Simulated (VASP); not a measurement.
The cell holds one Na (bcc) (110) slab, with vacuum along c, ions free to move until forces fall under 0.03 eV/Å, no reconstruction beyond this cell, dipole correction on.

Given:

```
CELL_PARAMETERS angstrom
      3.62772     0.00000     0.00000
     -1.20924     3.42025     0.00000
      0.00000     0.00000    29.55985
ATOMIC_POSITIONS crystal
  Na 0.50000 0.50000 0.29959
  Na 0.00000 0.00000 0.39980
  Na 0.50000 0.50000 0.50000
  Na 0.00000 0.00000 0.60020
  Na 0.50000 0.50000 0.70041
```

Level of theory: PBE GGA, VASP's PBE PAW potentials (set 64) (plane waves; VASP). Numerical set-up: 400 eV cut-off, 8×8×1 Γ-centred mesh, first-order Methfessel-Paxton smearing of 0.10 eV, potentials Na_pv.

Slab and bulk use different k-meshes, so the surface energy is good to a few per cent at best.

### Question
Predict its surface energy, work function, band gap (on the k-mesh).

### Answer

```
Property                                                     Value
------------------------  ----------------------------------------
surface energy                                          0.22 J/m^2
work function                                              2.90 eV
band gap (on the k-mesh)  none (metal, semimetal or under 0.01 eV)
```

The cell is a thin slab with vacuum, built from Na (bcc): (110) face.
